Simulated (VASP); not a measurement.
A convergence study with VASP on AlB₂ (AlB2 type): one setting is varied, all else stays as given below, so the limit is that of these other settings. Each run relaxes cell and ions from the cell shown.

```yaml
crystal:
  lattice:
    - [1.50500, -2.60674, 0.00000]
    - [1.50500, 2.60674, 0.00000]
    - [0.00000, 0.00000, 3.26000]
  atoms:
    - { symbol: Al, position: [0.00000, 0.00000, 0.00000] }
    - { symbol: B, position: [0.33333, 0.66667, 0.50000] }
    - { symbol: B, position: [0.66667, 0.33333, 0.50000] }
```

Computed with PBE GGA, VASP's PBE PAW potentials (set 64) (plane waves; VASP). The tightest run used: 700 eV cut-off, 16×16×14 Γ-centred mesh, first-order Methfessel-Paxton smearing of 0.10 eV, potentials Al B.

```json
[
 {"setting": "2×2×2 mesh", "relaxed volume (Å³/atom)": "8.855", "E (eV/atom)": "-5.3090", "irreducible k-points": "4"},
 {"setting": "3×3×3 mesh", "relaxed volume (Å³/atom)": "8.436", "E (eV/atom)": "-5.5113", "irreducible k-points": "6"},
 {"setting": "4×4×3 mesh", "relaxed volume (Å³/atom)": "8.674", "E (eV/atom)": "-5.6967", "irreducible k-points": "8"}
]
```

### Question
These are the cheaper rows. Estimate the results at 16×16×14 mesh, and how far the last row shown lies from them.

### Answer

| quantity | tightest run | last row shown is off by |
|---|---|---|
| relaxed volume (Å³/atom) | 8.602 | 0.072 |
| E (eV/atom) | -5.7634 | 0.0667 |

Left out are rungs that failed or repeat a setting and relaxations that didn't move; long series are thinned to 24 rows.

The compound is AlB2 in the AlB2 type structure. The electron count is odd and the run is not spin-polarised, which forces a metal.
